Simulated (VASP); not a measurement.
# CeB (Pm-3m) in VASP: single point with r2SCAN

Aim: the single point of CeB with r2SCAN.

Program: VASP 6.6.1. These are calculated values, not measurements. Logs are shortened: lines on timing, memory, paths and dates and some standing lists are left out, and cuts for length are marked.

### Step 1. The crystal as given

It takes space group Pm-3m (No. 221, cubic). Conventional cell: a = 3.440 Å, b = 3.440 Å, c = 3.440 Å, α = 90.00°, β = 90.00°, γ = 90.00°. Around B (site symmetry m-3m) lie 8 Ce at 2.98 Å. Around Ce (site symmetry m-3m) lie 8 B at 2.98 Å.

The cell was built by a generator and needn't be a form met in nature.

### Step 2. Single point, r2SCAN

POSCAR reads:

```
CeB
1.0
    3.4401650000      0.0000000000      0.0000000000
    0.0000000000      3.4401650000      0.0000000000
    0.0000000000      0.0000000000      3.4401650000
B Ce
1 1
Direct
    0.0000000000      0.0000000000      0.0000000000
    0.5000000000      0.5000000000      0.5000000000
```

INCAR.step1 reads:

```
PREC = Accurate
ENCUT = 520
ISMEAR = -5
SIGMA = 0.1038
LREAL = F
LASPH = T
NELM = 100
LMAXMIX = 6
GGA = PE
ALGO = Normal
EDIFF = 1E-4
LWAVE = T
LCHARG = F
```

INCAR.step2 reads:

```
PREC = Accurate
ENCUT = 520
EDIFF = 1E-6
ISMEAR = -1
SIGMA = 0.1038
LREAL = F
LASPH = T
NELM = 100
ALGO = Normal
ISIF = 2
LWAVE = F
LCHARG = F
LMAXMIX = 6
METAGGA = R2SCAN
LMIXTAU = T
LORBIT = 10
ISTART = 1
```

KPOINTS reads:

```
regular mesh
0
Gamma
  7 7 7
```

Potentials or basis: VASP PAW PBE potentials, release 64 (B, Ce).

Launch:

```console
$ cat potpaw_PBE.64/B/POTCAR potpaw_PBE.64/Ce/POTCAR > POTCAR
$ cp INCAR.step1 INCAR
$ mpirun -np 1 vasp_std > vasp.out
$ cp INCAR.step2 INCAR
$ mpirun -np 1 vasp_std > vasp.out
```

OUTCAR:

```text
PREC = Accurate
   ENCUT = 520
   EDIFF = 1E-6
   ISMEAR = -1
   LREAL = F
   LASPH = T
   NELM = 100
   ISIF = 2
   METAGGA = R2SCAN
   LORBIT = 10
   ISTART = 1

 ion  position               nearest neighbor table
   1  0.000  0.000  0.000-
   2  0.500  0.500  0.500-

  LATTYP: Found a simple cubic cell.
 ALAT       =     3.4401650000

  Lattice vectors:

 A1 = (   3.4401650000,   0.0000000000,   0.0000000000)
 A2 = (   0.0000000000,   3.4401650000,   0.0000000000)
 A3 = (   0.0000000000,   0.0000000000,   3.4401650000)

Analysis of symmetry for initial positions (statically):
=====================================================================
 Subroutine PRICEL returns:
 Original cell was already a primitive cell.

 Routine SETGRP: Setting up the symmetry group for a
 simple cubic supercell.

 Subroutine GETGRP returns: Found 48 space group operations
 (whereof 48 operations were pure point group operations)
 out of a pool of 48 trial point group operations.

The static configuration has the point symmetry O_h .

Analysis of symmetry for dynamics (positions and initial velocities):
=====================================================================
 Subroutine PRICEL returns:
 Original cell was already a primitive cell.

 Routine SETGRP: Setting up the symmetry group for a
 simple cubic supercell.

 Subroutine GETGRP returns: Found 48 space group operations
 (whereof 48 operations were pure point group operations)
 out of a pool of 48 trial point group operations.

The dynamic configuration has the point symmetry O_h .

 Subroutine INISYM returns: Found 48 space group operations
 (whereof 48 operations are pure point group operations),
 and found     1 'primitive' translations

----------------------------------------------------------------------------------------

                                     Primitive cell

  volume of cell :      40.7134

  direct lattice vectors                    reciprocal lattice vectors
     3.440165000  0.000000000  0.000000000     0.290683732  0.000000000  0.000000000
     0.000000000  3.440165000  0.000000000     0.000000000  0.290683732  0.000000000
     0.000000000  0.000000000  3.440165000     0.000000000  0.000000000  0.290683732

  length of vectors
     3.440165000  3.440165000  3.440165000     0.290683732  0.290683732  0.290683732

  position of ions in fractional coordinates (direct lattice)
     0.000000000  0.000000000  0.000000000
     0.500000000  0.500000000  0.500000000

  ion indices of the primitive-cell ions
   primitive index   ion index
                 1           1
                 2           2

----------------------------------------------------------------------------------------

 KPOINTS: regular mesh

Automatic generation of k-mesh.
 Grid dimensions read from file:
 generate k-points for:    7    7    7

 Generating k-lattice:

  Cartesian coordinates                     Fractional coordinates (reciprocal lattice)
     0.041526247  0.000000000  0.000000000     0.142857143  0.000000000  0.000000000
     0.000000000  0.041526247  0.000000000     0.000000000  0.142857143  0.000000000
     0.000000000  0.000000000  0.041526247     0.000000000  0.000000000  0.142857143

  Length of vectors
     0.041526247  0.041526247  0.041526247

  Shift w.r.t. Gamma in fractional coordinates (k-lattice)
     0.000000000  0.000000000  0.000000000

 Subroutine IBZKPT returns following result:
 ===========================================

 Found     20 irreducible k-points:

 Following reciprocal coordinates:
            Coordinates               Weight
  0.000000  0.000000  0.000000      1.000000
  0.142857  0.000000  0.000000      6.000000
  0.285714  0.000000  0.000000      6.000000
  0.428571  0.000000  0.000000      6.000000
  0.142857  0.142857  0.000000     12.000000
  0.285714  0.142857  0.000000     24.000000
[... 12 lines left out ...]
  0.428571  0.428571  0.285714     24.000000
  0.428571  0.428571  0.428571      8.000000
   k-points           NKPTS =     20   k-points in BZ     NKDIM =     20   number of bands    NBANDS=     11
   number of dos      NEDOS =    301   number of ions     NIONS =      2
   total plane-waves  NPLWV =  21952
   dimension x,y,z NGX =    28 NGY =   28 NGZ =   28
   dimension x,y,z NGXF=    56 NGYF=   56 NGZF=   56
   ions per type =               1   1
   NGX,Y,Z   is equivalent  to a cutoff of  13.53, 13.53, 13.53 a.u.
   NGXF,Y,Z  is equivalent  to a cutoff of  27.06, 27.06, 27.06 a.u.
 SYSTEM =  unknown system
   PREC   = accura    normal or accurate (medium, high low for compatibility)
   ISTART =      1    job   : 0-new  1-cont  2-samecut
   ICHARG =      0    charge: 1-file 2-atom 10-const
   ISPIN  =      1    spin polarized calculation?
   LNONCOLLINEAR =      F non collinear calculations
   LSORBIT =      F    spin-orbit coupling
   LASPH  =      T    aspherical Exc in radial PAW
   ENCUT  =  520.0 eV  38.22 Ry    6.18 a.u.   6.40  6.40  6.40*2*pi/ulx,y,z
   NELM   =    100;   NELMIN=  2; NELMDL=  0     # of ELM steps
   EDIFF  = 0.1E-05   stopping-criterion for ELM
   LREAL  =      F    real-space projection
   EDIFFG = 0.1E-04   stopping-criterion for IOM
   NSW    =      0    number of steps for IOM
   IBRION =     -1    ionic relax: 0-MD 1-quasi-New 2-CG
   NFREE  =      0    steps in history (QN), initial steepest desc. (CG)
   ISIF   =      2    stress and relaxation
   ISYM   =      2    0-nonsym 1-usesym 2-fastsym
   POTIM  = 0.5000    time-step for ionic-motion
   TEBEG  =    0.0;   TEEND  =   0.0 temperature during run
   PSTRESS=    0.0 pullay stress
   NELECT =      15.0000    total number of electrons
   NUPDOWN=      -1.0000    fix difference up-down
   EMIN   =  10.00;   EMAX   =-10.00  energy-range for DOS
   EFERMI =   0.00;   METHOD = LEGACY
   ISMEAR =    -1;   SIGMA  =   0.10  broadening in eV -4-tet -1-fermi 0-gaus
   EFERMI_NEDOS =   21; number of points for ismear=-14 and -15
   IALGO  =     38    algorithm
   IMIX   =      4    mixing-type and parameters
     AMIX     =   0.40;   BMIX     =  1.00
     AMIX_MAG =   1.60;   BMIX_MAG =  1.00
  volume/ion in A,a.u.               =      20.36       137.37
  Fermi-wavevector in a.u.,A,eV,Ry     =   1.173616  2.217812 18.740314  1.377374
  Thomas-Fermi vector in A             =   2.310026
   LORBIT       =     10    0 simple, 1 ext, 2 COOP (PROOUT), +10 PAW based schemes
   METAGGA = R2SCAN    functional components
   LHFCALC =     F    Hartree Fock is set to
   AEXX    =    0.0000 exact exchange contribution
   IVDW    =     0    specifies the selected vdW correction
   LEPSILON=     F    determine dielectric tensor
   LRPA    =     F    only Hartree local field effects (RPA)
 non-spin polarized calculation
  energy-cutoff  :      520.00
  volume of cell :       40.71
 maximum number of plane-waves:      1108
 NGX is ok and might be reduce to    28

 number of electron      15.0000001 magnetization

 Free energy of the ion-electron system (eV)
  ---------------------------------------------------
  ext. energy  EPLUGINS =         0.00000000
  ---------------------------------------------------
  free energy    TOTEN  =       -37.50244360 eV

  energy without entropy =      -37.35039265  energy(sigma->0) =      -37.42641813

 E-fermi :   6.8548     XC(G=0): -11.3314

 val. band max:        6.7419472185   @ k =   0.2857   0.2857   0.1429
 cond. band min:       6.8830340396   @ k =   0.1429   0.1429   0.0000
 fundamental gap:      0.1410868211
 Fermi energy:         6.8548388898

 k-point     1 :       0.0000    0.0000    0.0000
  band No.  band energies     occupation
      1     -29.1940      2.00000
      2     -10.8736      2.00000
      3     -10.8736      2.00000
      4     -10.8736      2.00000
      5      -1.0003      2.00000
      6       6.1755      1.99713
      7       6.1755      1.99713
      8       7.0780      0.20860
      9       7.0780      0.20860
     10       7.0780      0.20860
     11       7.4495      0.00648

 k-point     2 :       0.1429    0.0000    0.0000
  band No.  band energies     occupation
      1     -29.1693      2.00000
      2     -11.1635      2.00000
      3     -10.8462      2.00000
      4     -10.8462      2.00000
      5      -0.6380      2.00000
      6       6.1918      1.99664
      7       6.3005      1.99046
      8       6.9777      0.46865
      9       7.0813      0.20274
     10       7.0813      0.20274
     11       7.4364      0.00735

 k-point     3 :       0.2857    0.0000    0.0000
  band No.  band energies     occupation
      1     -29.1105      2.00000
      2     -11.7556      2.00000
      3     -10.7835      2.00000
      4     -10.7835      2.00000
      5       0.2490      2.00000
      6       5.1768      2.00000
      7       6.6244      1.80413
      8       7.0898      0.18843
      9       7.0898      0.18842
     10       7.1730      0.08912
     11       7.3868      0.01182

 k-point     4 :       0.4286    0.0000    0.0000
  band No.  band energies     occupation
      1     -29.0628      2.00000
      2     -12.1849      2.00000
      3     -10.7323      2.00000
      4     -10.7323      2.00000
      5       1.2651      2.00000
      6       3.8494      2.00000
      7       6.9976      0.40362
      8       7.1013      0.17031
      9       7.1013      0.17031
     10       7.2627      0.03854
     11       7.2743      0.03456

 k-point     5 :       0.1429    0.1429    0.0000
  band No.  band energies     occupation
      1     -29.1438      2.00000
      2     -11.1596      2.00000
      3     -11.1004      2.00000
      4     -10.8195      2.00000
      5      -0.3223      2.00000
      6       6.1163      1.99838
      7       6.4456      1.96194
      8       6.8830      0.86501
      9       7.0770      0.21048
     10       7.0796      0.20575
     11       7.4886      0.00445
[... 155 lines left out ...]
 k-point    17 :       0.2857    0.2857    0.2857
  band No.  band energies     occupation
      1     -28.9489      2.00000
      2     -11.5494      2.00000
      3     -11.4501      2.00000
      4     -11.4501      2.00000
      5       0.9338      2.00000
      6       5.0554      2.00000
      7       5.0554      2.00000
      8       6.6055      1.83399
      9       7.3022      0.02652
     10       7.3022      0.02652
     11       7.3323      0.01991

 k-point    18 :       0.4286    0.2857    0.2857
  band No.  band energies     occupation
      1     -28.9035      2.00000
      2     -11.8747      2.00000
      3     -11.4377      2.00000
      4     -11.3804      2.00000
      5       1.0407      2.00000
      6       4.4573      2.00000
      7       4.7537      2.00000
      8       6.4992      1.93700
      9       7.3321      0.01995
     10       7.3445      0.01771
     11       7.3644      0.01464

 k-point    19 :       0.4286    0.4286    0.2857
  band No.  band energies     occupation
      1     -28.8592      2.00000
      2     -11.7954      2.00000
      3     -11.7824      2.00000
      4     -11.3406      2.00000
      5       1.1240      2.00000
      6       4.2152      2.00000
      7       4.3622      2.00000
      8       5.7744      1.99994
      9       7.3580      0.01557
     10       7.3584      0.01551
     11       7.3948      0.01095

 k-point    20 :       0.4286    0.4286    0.4286
  band No.  band energies     occupation
      1     -28.8155      2.00000
      2     -11.7205      2.00000
      3     -11.7042      2.00000
      4     -11.7042      2.00000
      5       1.7874      2.00000
      6       3.6478      2.00000
      7       3.6478      2.00000
      8       4.5076      2.00000
      9       7.3675      0.01422
     10       7.3675      0.01422
     11       7.3820      0.01238

------------------------ aborting loop because EDIFF is reached ----------------------------------------

  FORCE on cell =-STRESS in cart. coord.  units (eV):
  Direction    XX          YY          ZZ          XY          YZ          ZX
  --------------------------------------------------------------------------------------
  -------------------------------------------------------------------------------------
  Total       -2.9560008     -2.9560008     -2.9560008      0.0000000     -0.0000000      0.0000000
  in kB     -116.3261385   -116.3261385   -116.3261385      0.0000000     -0.0000000      0.0000000
  external PRESSURE =    -116.3261385 kB  Pullay stress =       0.0000000 kB

 VOLUME and BASIS-vectors are now :
 -----------------------------------------------------------------------------
  energy-cutoff  :      520.00
  volume of cell :       40.71
      direct lattice vectors                 reciprocal lattice vectors
     3.440165000  0.000000000  0.000000000     0.290683732  0.000000000  0.000000000
     0.000000000  3.440165000  0.000000000     0.000000000  0.290683732  0.000000000
     0.000000000  0.000000000  3.440165000     0.000000000  0.000000000  0.290683732

 POSITION                                       TOTAL-FORCE (eV/Angst)
 -----------------------------------------------------------------------------------
      0.00000      0.00000      0.00000         0.000000      0.000000      0.000000
      1.72008      1.72008      1.72008         0.000000      0.000000      0.000000
 -----------------------------------------------------------------------------------
    total drift:                                0.000000      0.000000      0.000000

  FREE ENERGIE OF THE ION-ELECTRON SYSTEM (eV)
  ---------------------------------------------------
  free  energy   TOTEN  =       -37.5024435968 eV

  energy  without entropy=      -37.3503926536  energy(sigma->0) =      -37.42641813

 total charge

# of ion       s       p       d       f       tot
--------------------------------------------------
    1        0.754   0.794   0.000   0.000   1.547
    2        2.103   5.716   0.855   0.992   9.666
--------------------------------------------------
tot          2.857   6.510   0.855   0.992  11.214
```

Wall time 38 s (1 thread of AMD EPYC 9R45 (Zen 5), shared host); peak memory 0.15 GiB.

What came out:

* Free energy: -37.5024 eV
* Pressure: -11.6 GPa
* Band gap on the k mesh: none (metal or under the smearing width)
* Valence electrons inside the program's atomic spheres: B 1.55; Ce 9.67

Levels at points of the mesh, in eV from the Fermi level:
```csv
k point,band 3,band 4,band 5,band 6,band 7,band 8,band 9,band 10,band 11
"(0.00, 0.00, 0.00)",-17.73,-17.73,-7.86,-0.68,-0.68,0.22,0.22,0.22,0.59
```

Caveat: the PAW data sets were made with another functional, which shifts forces and pressure a little; without U or exact exchange the f levels are misplaced, which can close gaps and shift moments and volumes.
